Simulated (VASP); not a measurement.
All values below come from PBEsol GGA, VASP's PBE PAW potentials (set 64) (plane waves; VASP 6.6.1).

Input for VASP

**INCAR**
```
SYSTEM=InSb
PREC=Accurate; ENCUT=530; LREAL=.False.
LASPH=.True.
EDIFF=1E-7; NELM=100; ALGO=Normal
LMAXMIX=4
ISMEAR=1; SIGMA=0.1
GGA=PS
IBRION=6; NSW=1; ISIF=3
POTIM=0.015; NFREE=2
LWAVE=.False.; LCHARG=.False.
```

**KPOINTS**
```
kpoints
0
G
  9 9 9
```

### POSCAR
```
InSb
1
    0.0000000000     3.2592916502     3.2592916502
    3.2592916502     0.0000000000     3.2592916502
    3.2592916502     3.2592916502     0.0000000000
Sb In
1 1
Direct
  0.2500000000   0.2500000000   0.2500000000
  0.0000000000   0.0000000000   0.0000000000
```

POTCAR, in this order: Sb In_d (PBE.64 set). Program: vasp_std.

The resulting files:

**OUTCAR**
```


   1 f  =    5.181970 THz    32.559276 2PiTHz  172.851904 cm-1    21.430895 meV

   2 f  =    5.181970 THz    32.559276 2PiTHz  172.851904 cm-1    21.430895 meV

   3 f  =    5.181970 THz    32.559276 2PiTHz  172.851904 cm-1    21.430895 meV

   4 f/i=    0.002214 THz     0.013912 2PiTHz    0.073858 cm-1     0.009157 meV

   5 f/i=    0.002214 THz     0.013912 2PiTHz    0.073858 cm-1     0.009157 meV

   6 f/i=    0.002214 THz     0.013912 2PiTHz    0.073858 cm-1     0.009157 meV

 ELASTIC MODULI CONTR FROM IONIC RELAXATION (kBar)
 Direction    XX          YY          ZZ          XY          YZ          ZX
 --------------------------------------------------------------------------------
 XX          -0.0000      0.0000      0.0000      0.0000      0.0000      0.0000
 YY           0.0000     -0.0000      0.0000      0.0000      0.0000     -0.0000
 ZZ           0.0000      0.0000     -0.0000      0.0000      0.0000      0.0000
 XY           0.0000      0.0000      0.0000   -189.1488      0.0000      0.0000
 YZ           0.0000      0.0000      0.0000      0.0000   -189.1488      0.0000
 ZX           0.0000     -0.0000      0.0000      0.0000      0.0000   -189.1488
 --------------------------------------------------------------------------------

 TOTAL ELASTIC MODULI (kBar)
 Direction    XX          YY          ZZ          XY          YZ          ZX
 --------------------------------------------------------------------------------
 XX         612.3673    340.0031    340.0031      0.0000      0.0000     -0.0000
 YY         340.0031    612.3673    340.0031      0.0000      0.0000     -0.0000
 ZZ         340.0031    340.0031    612.3673      0.0000     -0.0000     -0.0000
 XY           0.0000      0.0000      0.0000    268.5059      0.0000      0.0000
 YZ           0.0000      0.0000     -0.0000      0.0000    268.5059      0.0000
 ZX          -0.0000     -0.0000     -0.0000      0.0000      0.0000    268.5059
 --------------------------------------------------------------------------------
```
(Selected blocks of OUTCAR.)

InSb is a narrow-gap semiconductor, run here with a smearing meant for metals (ISMEAR=1). The elastic constants come from one k-mesh and one smearing width.

The structure comes from a measured InSb entry (F-43m) of the Crystallography Open Database, whose conditions weren't checked. It was relaxed first.
